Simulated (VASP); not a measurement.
# Be in VASP: notebook

Be is run at these levels: LDA, r2SCAN; tasks: single point.

Program: VASP 6.6.1. These are calculated values, not measurements. Logs are shortened: lines on timing, memory, paths and dates and some standing lists are left out, and cuts for length are marked.

## Step 1: The cell of the first run

The cell holds a slab with vacuum, 7 atoms: a = 2.290 Å, b = 2.290 Å, c = 26.765 Å, α = 90.00°, β = 90.00°, γ = 120.00°.

## Step 2: Single point, LDA

Contents of INCAR:

```
  PREC = Accurate
  ENCUT = 520
  EDIFF = 1E-6
  ISMEAR = 1
  SIGMA = 0.1
  LREAL = False
  LASPH = True
  NELM = 60
  ALGO = Normal
  ISIF = 2
  LWAVE = False
  LCHARG = True
  LDIPOL = True
  IDIPOL = 3
  DIPOL = 0.5 0.5 0.500
  LELF = True
  LVHAR = True
  LVACPOTAV = True
  NBANDS = 16
```

Contents of KPOINTS:

```
Automatic mesh
0
Gamma
  18 18 1
```

Contents of POSCAR:

```
Be
1.0
    2.2900000000      0.0000000000      0.0000000000
   -1.1450000000      1.9831981747      0.0000000000
    0.0000000000      0.0000000000     26.7652900000
Be
7
Direct
    0.3333333333      0.6666666667      0.2988945758
    0.0000000000      0.0000000000      0.3659297172
    0.3333333333      0.6666666667      0.4329648586
    0.0000000000      0.0000000000      0.5000000000
    0.3333333333      0.6666666667      0.5670351414
    0.0000000000      0.0000000000      0.6340702828
    0.3333333333      0.6666666667      0.7011054242
```

Potentials or basis: VASP PAW LDA potentials, release 64 (Be).

Command:

```sh
cat potpaw_LDA.64/Be/POTCAR > POTCAR
mpirun -np 1 vasp_std > vasp.out
```

OUTCAR:

```text
PREC = Accurate
   ENCUT = 520
   EDIFF = 1E-6
   ISMEAR = 1
   LREAL = False
   LASPH = True
   NELM = 60
   ISIF = 2

 ion  position               nearest neighbor table
   1  0.333  0.667  0.299-   2 2.23   2 2.23   2 2.23
   2  0.000  0.000  0.366-   1 2.23   3 2.23   1 2.23   3 2.23   1 2.23   3 2.23
   3  0.333  0.667  0.433-   4 2.23   2 2.23   4 2.23   2 2.23   4 2.23   2 2.23
   4  0.000  0.000  0.500-   3 2.23   5 2.23   3 2.23   5 2.23   3 2.23   5 2.23
   5  0.333  0.667  0.567-   4 2.23   6 2.23   4 2.23   6 2.23   4 2.23   6 2.23
   6  0.000  0.000  0.634-   7 2.23   5 2.23   7 2.23   5 2.23   7 2.23   5 2.23
   7  0.333  0.667  0.701-   6 2.23   6 2.23   6 2.23

  LATTYP: Found a hexagonal cell.
 ALAT       =     2.2900000000
 C/A-ratio  =    11.6878995633

  Lattice vectors:

 A1 = (   2.2900000000,   0.0000000000,   0.0000000000)
 A2 = (  -1.1450000000,   1.9831981747,   0.0000000000)
 A3 = (   0.0000000000,   0.0000000000,  26.7652900000)

Analysis of symmetry for initial positions (statically):
=====================================================================
 Subroutine PRICEL returns:
 Original cell was already a primitive cell.

 Routine SETGRP: Setting up the symmetry group for a
 hexagonal supercell.

 Subroutine GETGRP returns: Found 12 space group operations
 (whereof 12 operations were pure point group operations)
 out of a pool of 24 trial point group operations.

The static configuration has the point symmetry D_3h.

Analysis of symmetry for dynamics (positions and initial velocities):
=====================================================================
 Subroutine PRICEL returns:
 Original cell was already a primitive cell.

 Routine SETGRP: Setting up the symmetry group for a
 hexagonal supercell.

 Subroutine GETGRP returns: Found 12 space group operations
 (whereof 12 operations were pure point group operations)
 out of a pool of 24 trial point group operations.

The dynamic configuration has the point symmetry D_3h.

 Subroutine INISYM returns: Found 12 space group operations
 (whereof 12 operations are pure point group operations),
 and found     1 'primitive' translations

----------------------------------------------------------------------------------------

                                     Primitive cell

  volume of cell :     121.5552

  direct lattice vectors                    reciprocal lattice vectors
     2.290000000  0.000000000  0.000000000     0.436681223  0.252118021  0.000000000
    -1.145000000  1.983198175  0.000000000     0.000000000  0.504236043  0.000000000
[... 105 lines left out ...]
   PSTRESS=    0.0 pullay stress
   NELECT =      14.0000    total number of electrons
   NUPDOWN=      -1.0000    fix difference up-down
   EMIN   =  10.00;   EMAX   =-10.00  energy-range for DOS
   EFERMI =   0.00;   METHOD = LEGACY
   ISMEAR =     1;   SIGMA  =   0.10  broadening in eV -4-tet -1-fermi 0-gaus
   EFERMI_NEDOS =   21; number of points for ismear=-14 and -15
   IALGO  =     38    algorithm
   IMIX   =      4    mixing-type and parameters
     AMIX     =   0.40;   BMIX     =  1.00
     AMIX_MAG =   1.60;   BMIX_MAG =  1.00
  volume/ion in A,a.u.               =      17.37       117.18
  Fermi-wavevector in a.u.,A,eV,Ry     =   0.796513  1.505192  8.631989  0.634433
  Thomas-Fermi vector in A             =   1.903051
   LORBIT       =      0    0 simple, 1 ext, 2 COOP (PROOUT), +10 PAW based schemes
   GGA     = CA    functional components
   LHFCALC =     F    Hartree Fock is set to
   AEXX    =    0.0000 exact exchange contribution
   IVDW    =     0    specifies the selected vdW correction
   LEPSILON=     F    determine dielectric tensor
   LRPA    =     F    only Hartree local field effects (RPA)
 non-spin polarized calculation
 Methfessel and Paxton  Order N= 1 SIGMA  =   0.10
  energy-cutoff  :      520.00
  volume of cell :      121.56
 maximum number of plane-waves:      3333
 NGX is ok and might be reduce to    18
   NGX =  9   NGY =  9   NGZ = 99

 dipolmoment           0.000000      0.000000      0.000000 electrons x Angstroem

 number of electron      14.0000000 magnetization

 dipolmoment           0.000000      0.000000     -0.000000 electrons x Angstroem

 Free energy of the ion-electron system (eV)
  ---------------------------------------------------
  ext. energy  EPLUGINS =         0.00000000
  ---------------------------------------------------
  free energy    TOTEN  =       -28.18762928 eV

  energy without entropy =      -28.18501785  energy(sigma->0) =      -28.18675881

 E-fermi :  -0.1299     XC(G=0):  -5.6988

 val. band max:       -0.1427922956   @ k =   0.3333   0.3333   0.0000
 cond. band min:      -0.1144804322   @ k =   0.3333   0.0556   0.0000
 fundamental gap:      0.0283118634
 Fermi energy:        -0.1299017426

 k-point     1 :       0.0000    0.0000    0.0000
  band No.  band energies     occupation
      1     -10.5964      2.00000
      2      -9.9470      2.00000
      3      -9.1216      2.00000
      4      -8.0423      2.00000
      5      -6.6965      2.00000
      6      -5.2150      2.00000
[... 433 lines left out ...]
      3      -3.6526      2.00000
      4      -2.8305      2.00000
      5      -2.0727      2.00000
      6      -1.2574      2.00000
[... 8 lines left out ...]
     15       6.6238      0.00000
     16       7.0473      0.00000

 [... further k-points ...]
[... 5 lines left out ...]
  --------------------------------------------------------------------------------------
  -------------------------------------------------------------------------------------
  Total       -4.6794825     -4.6794825     -1.2599508      0.0000000      0.0000000     -0.0000000
  in kB      -61.6786500    -61.6786500    -16.6069790      0.0000000      0.0000000     -0.0000000
  external PRESSURE =     -46.6547597 kB  Pullay stress =       0.0000000 kB

 VOLUME and BASIS-vectors are now :
 -----------------------------------------------------------------------------
  energy-cutoff  :      520.00
  volume of cell :      121.56
      direct lattice vectors                 reciprocal lattice vectors
     2.290000000  0.000000000  0.000000000     0.436681223  0.252118021  0.000000000
    -1.145000000  1.983198175  0.000000000     0.000000000  0.504236043  0.000000000
     0.000000000  0.000000000 26.765290000     0.000000000  0.000000000  0.037361822

 POSITION                                       TOTAL-FORCE (eV/Angst)
 -----------------------------------------------------------------------------------
     -0.00000      1.32213      8.00000         0.000000     -0.000000      0.053315
      0.00000      0.00000      9.79422         0.000000      0.000000      0.092594
     -0.00000      1.32213     11.58843        -0.000000      0.000000      0.005404
      0.00000      0.00000     13.38265        -0.000000      0.000000      0.000000
     -0.00000      1.32213     15.17686        -0.000000      0.000000     -0.005404
      0.00000      0.00000     16.97107         0.000000      0.000000     -0.092594
     -0.00000      1.32213     18.76529         0.000000     -0.000000     -0.053315
 -----------------------------------------------------------------------------------
    total drift:                                0.000000     -0.000000     -0.000000

  FREE ENERGIE OF THE ION-ELECTRON SYSTEM (eV)
  ---------------------------------------------------
  free  energy   TOTEN  =       -28.1876292827 eV

  energy  without entropy=      -28.1850178547  energy(sigma->0) =      -28.18675881

 vacuum level on the upper side and lower side of the slab         5.498         5.498
```

stdout:

```text
POSCAR found type information on POSCAR Be
 POSCAR found :  1 types and       7 ions
 scaLAPACK will be used
 LDA part: xc-table for (Slater(with rela. corr.)+CA(PZ))
 , standard interpolation
 POSCAR, INCAR and KPOINTS ok, starting setup
 FFT: planning ... GRIDC
 FFT: planning ... GRID_SOFT
 FFT: planning ... GRID
 WAVECAR not read
 entering main loop
 -----------------------------------------------------------------------------
|                                                                             |
|           W    W    AA    RRRRR   N    N  II  N    N   GGGG   !!!           |
|           W    W   A  A   R    R  NN   N  II  NN   N  G    G  !!!           |
|           W    W  A    A  R    R  N N  N  II  N N  N  G       !!!           |
|           W WW W  AAAAAA  RRRRR   N  N N  II  N  N N  G  GGG   !            |
|           WW  WW  A    A  R   R   N   NN  II  N   NN  G    G                |
|           W    W  A    A  R    R  N    N  II  N    N   GGGG   !!!           |
|                                                                             |
|     Did not find any points to average over, which means that no vacuum     |
|     field-free region was found. Please increase the size of  your cell     |
|     in the dimension of the dipole correction to obtain accurate            |
|     workfunction values.                                                    |
|                                                                             |
 -----------------------------------------------------------------------------
```

It took 97 s on 1 thread of AMD EPYC 7R43 (Zen 3), shared host; peak memory 0.18 GiB.

Results:

```
Free energy            : -28.1876 eV
Largest force          : 0.093 eV/Å
Band gap on the k mesh : zero (bands 7 and 8 overlap by 3.09 eV)
```

Forces on the atoms (eV/Å):
```
Be   0.000  0.000  0.053
Be   0.000  0.000  0.093
Be   0.000  0.000  0.005
Be   0.000  0.000  0.000
Be   0.000  0.000 -0.005
Be   0.000  0.000 -0.093
Be   0.000  0.000 -0.053
```

## Step 3: Single point, r2SCAN

Contents of POSCAR:

```
Be
1.0
    2.2900000000      0.0000000000      0.0000000000
   -1.1450000000      1.9831981747      0.0000000000
    0.0000000000      0.0000000000     26.7652900000
Be
7
Direct
    0.3333333333      0.6666666667      0.2972959565
    0.0000000000      0.0000000000      0.3658238958
    0.3333333333      0.6666666667      0.4329793034
    0.0000000000      0.0000000000      0.5000000000
    0.3333333333      0.6666666667      0.5670206643
    0.0000000000      0.0000000000      0.6341761047
    0.3333333333      0.6666666667      0.7027040057
```

Contents of INCAR.step1:

```
  ALGO = Normal
  DIPOL = 0.5 0.5 0.500
  EDIFF = 1E-4
  ENCUT = 520
  GGA = PE
  IDIPOL = 3
  ISMEAR = 1
  LASPH = True
  LCHARG = False
  LDIPOL = True
  LREAL = False
  LWAVE = True
  NBANDS = 16
  NELM = 100
  PREC = Accurate
  SIGMA = 0.1
```

Contents of INCAR.step2:

```
  ALGO = Normal
  DIPOL = 0.5 0.5 0.500
  EDIFF = 1E-6
  ENCUT = 520
  IDIPOL = 3
  ISIF = 2
  ISMEAR = 1
  ISTART = 1
  LASPH = True
  LCHARG = False
  LDIPOL = True
  LMIXTAU = True
  LREAL = False
  LWAVE = False
  METAGGA = R2SCAN
  NBANDS = 16
  NELM = 100
  PREC = Accurate
  SIGMA = 0.1
```

Contents of KPOINTS:

```
k-points
0
Gamma
  18 18 1
```

Potentials or basis: VASP PAW PBE potentials, release 64 (Be).

Command:

```sh
cat potpaw_PBE.64/Be/POTCAR > POTCAR
cp INCAR.step1 INCAR
mpirun -np 1 vasp_std > vasp.out
cp INCAR.step2 INCAR
mpirun -np 1 vasp_std > vasp.out
```

It took 6.4 min on 1 thread of AMD EPYC 7R43 (Zen 3), shared host; peak memory 0.23 GiB.

It converged, with:

| Item | Value |
| --- | --- |
| Free energy | -29.3272 eV |
| Largest force | 0.012 eV/Å |
| Band gap on the k mesh | zero (bands 7 and 8 overlap by 3.44 eV) |

Forces on the atoms (eV/Å):
```
Be   0.000  0.000  0.004
Be   0.000  0.000 -0.012
Be   0.000  0.000 -0.003
Be   0.000  0.000  0.000
Be   0.000  0.000  0.003
Be   0.000  0.000  0.012
Be   0.000  0.000 -0.004
```

Levels at points of the mesh, in eV from the Fermi level:
| k point | band 5 | band 6 | band 7 | band 8 | band 9 | band 10 |
| --- | --- | --- | --- | --- | --- | --- |
| (0.00, 0.00, 0.00) | -7.20 | -5.56 | -2.90 | -2.54 | 2.72 | 4.53 |
| (0.50, 0.00, 0.00) | -2.92 | -1.89 | -1.87 | 2.23 | 2.40 | 3.07 |

Caveat: the PAW data sets were made with another functional, which shifts forces and pressure a little.

The gap in the log of VASP goes by the Fermi energy; the results here count the filled bands.